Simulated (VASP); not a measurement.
Calculation: PBE GGA, VASP's PBE PAW potentials (set 64) (plane waves; VASP).

VASP input:

### POSCAR
```
Ir
1
    0.0000000000     1.9130300000     1.9006810000
    1.8644190000     0.0000000000     1.9006810000
    1.8644190000     1.9130300000     0.0000000000
Ir
1
Direct
  0.0000000000   0.0000000000   0.0000000000
```

### INCAR
```
SYSTEM = Ir
PREC = Accurate
ENCUT = 400
EDIFF = 1E-6
NELM = 100
ALGO = Normal
LREAL = .FALSE.
LASPH = .TRUE.
ISMEAR = 0
SIGMA = 0.05
GGA = PE
LMAXMIX = 6
LWAVE = .FALSE.
LCHARG = .FALSE.
ISIF = 2
NELECT = 8.5
```

File KPOINTS:
```
K-points
0
G
15 15 15
0 0 0
```

POTCAR, in this order: Ir (PBE.64 set). Program: vasp_std.

Output

### OUTCAR
```
 ion  position               nearest neighbor table
   1  0.000  0.000  0.000-
  LATTYP: Found a face centered orthorhombic cell.
 ALAT       =     3.7288380000
 B/A-ratio  =     1.0194494907
 C/A-ratio  =     1.0260730018
 Subroutine PRICEL returns:
 Original cell was already a primitive cell.
 Subroutine GETGRP returns: Found  8 space group operations
The static configuration has the point symmetry D_2h.
The dynamic configuration has the point symmetry D_2h.
 Subroutine INISYM returns: Found  8 space group operations
 Subroutine IBZKPT returns following result:
 Found    512 irreducible k-points:

 Following reciprocal coordinates:
            Coordinates               Weight
  0.000000  0.000000  0.000000      1.000000
  0.066667 -0.000000  0.000000      8.000000
  0.133333  0.000000 -0.000000      8.000000
  0.200000 -0.000000 -0.000000      8.000000
  0.266667  0.000000 -0.000000      8.000000
  0.333333  0.000000 -0.000000      8.000000
  0.400000  0.000000 -0.000000      8.000000
  0.466667  0.000000  0.000000      8.000000
...
```

**OSZICAR**
```
       N       E                     dE             d eps       ncg     rms          rms(c)
DAV:   1     0.217263881916E+02    0.21726E+02   -0.37539E+03  9000   0.790E+02
DAV:   2    -0.147303896443E+02   -0.36457E+02   -0.34297E+02  8240   0.170E+02
DAV:   3    -0.151448640376E+02   -0.41447E+00   -0.41398E+00 12128   0.241E+01
DAV:   4    -0.151469971045E+02   -0.21331E-02   -0.21327E-02 10304   0.122E+00
DAV:   5    -0.151470100113E+02   -0.12907E-04   -0.12908E-04 12544   0.618E-02    0.163E+01
DAV:   6    -0.142114089299E+02    0.93560E+00   -0.23950E+00  9800   0.206E+01    0.470E+00
DAV:   7    -0.141135783606E+02    0.97831E-01   -0.32802E-01 11584   0.752E+00    0.143E+00
DAV:   8    -0.141088585247E+02    0.47198E-02   -0.34708E-03 10808   0.628E-01    0.742E-01
DAV:   9    -0.141070709641E+02    0.17876E-02   -0.10207E-03 10120   0.497E-01    0.267E-02
DAV:  10    -0.141070628187E+02    0.81454E-05   -0.69639E-05 11064   0.110E-01    0.172E-02
DAV:  11    -0.141070636653E+02   -0.84660E-06   -0.29829E-06  9720   0.223E-02
   1 F= -.14107064E+02 E0= -.14105965E+02  d E =-.219663E-02
```

**OUTCAR**
```
------------------------ aborting loop because EDIFF is reached ----------------------------------------
  FORCE on cell =-STRESS in cart. coord.  units (eV):
  Direction    XX          YY          ZZ          XY          YZ          ZX
  --------------------------------------------------------------------------------------
  Total       -5.9017821     -6.8113092     -6.5727450      0.0000000      0.0000000      0.0000000
  in kB     -697.4116920   -804.8902100   -776.6991568      0.0000000      0.0000000      0.0000000
  external PRESSURE =    -759.6670196 kB  Pullay stress =       0.0000000 kB
  volume of cell :       13.56
      direct lattice vectors                 reciprocal lattice vectors
     0.000000000  1.913030000  1.900681000    -0.268180060  0.261365478  0.263063607
     1.864419000  0.000000000  1.900681000     0.268180060 -0.261365478  0.263063607
     1.864419000  1.913030000  0.000000000     0.268180060  0.261365478 -0.263063607
 POSITION                                       TOTAL-FORCE (eV/Angst)
 -----------------------------------------------------------------------------------
      0.00000      0.00000      0.00000         0.000000      0.000000      0.000000
 -----------------------------------------------------------------------------------
    total drift:                                0.000000      0.000000      0.000000
  FREE ENERGIE OF THE ION-ELECTRON SYSTEM (eV)
  ---------------------------------------------------
  free  energy   TOTEN  =       -14.1070636653 eV

  energy  without entropy=      -14.1048670321  energy(sigma->0) =      -14.10596535
```
(Selected blocks of OUTCAR.)

### OUTCAR
```
 val. band max:       10.3117552215   @ k =   0.1333   0.2667   0.0667

 cond. band min:      10.3165176715   @ k =  -0.0667   0.2667   0.3333


 Fermi energy:        10.3132640990

 k-point     1 :       0.0000    0.0000    0.0000
  band No.  band energies     occupation
      1      -0.1616      2.00000
      2       6.7236      2.00000
      3       6.8159      2.00000
      4       7.0735      2.00000
      5       9.4364      2.00000
      6       9.8425      2.00000
      7      25.7877      0.00000
      8      31.2701      0.00000

 k-point     2 :       0.0667   -0.0000    0.0000
  band No.  band energies     occupation
      1       0.0437      2.00000
      2       6.7026      2.00000
      3       6.8691      2.00000
      4       7.1134      2.00000
      5       9.3894      2.00000
      6       9.7791      2.00000
      7      26.1393      0.00000
      8      30.5626      0.00000

 k-point     3 :       0.1333    0.0000   -0.0000
  band No.  band energies     occupation
      1       0.6252      2.00000
      2       6.5055      2.00000
      3       7.0659      2.00000
      4       7.2977      2.00000
      5       9.3215      2.00000
      6       9.6544      2.00000
      7      27.0570      0.00000
      8      28.7831      0.00000

 k-point     4 :       0.2000   -0.0000   -0.0000
  band No.  band energies     occupation
      1       1.4534      2.00000
      2       6.3390      2.00000
      3       7.2126      2.00000
      4       7.4798      2.00000
      5       9.4461      2.00000
      6       9.6662      2.00000
      7      26.8185      0.00000
      8      28.1842      0.00000

 k-point     5 :       0.2667    0.0000   -0.0000
  band No.  band energies     occupation
      1       2.2355      2.00000
      2       6.5760      2.00000
      3       7.1429      2.00000
      4       7.4573      2.00000
      5       9.9364      2.00000
      6      10.0206      2.00000
      7      24.9561      0.00000
...
```

The cell is charged (+0.5 e per atom), with a uniform compensating background, so its energy and pressure are not those of neutral iridium. Unless said otherwise, spin-orbit coupling is left out, though it shifts the bands of the heavy elements here.

The crystal is Ir in the fcc structure, with the lattice strained to a face-centred orthorhombic one (Fmmm). The cell was not relaxed at this level. The run is one of a series of settings (ISMEAR = 0, NELECT = 8.5, SIGMA = 0.05 against the base run), some of them coarse on purpose.
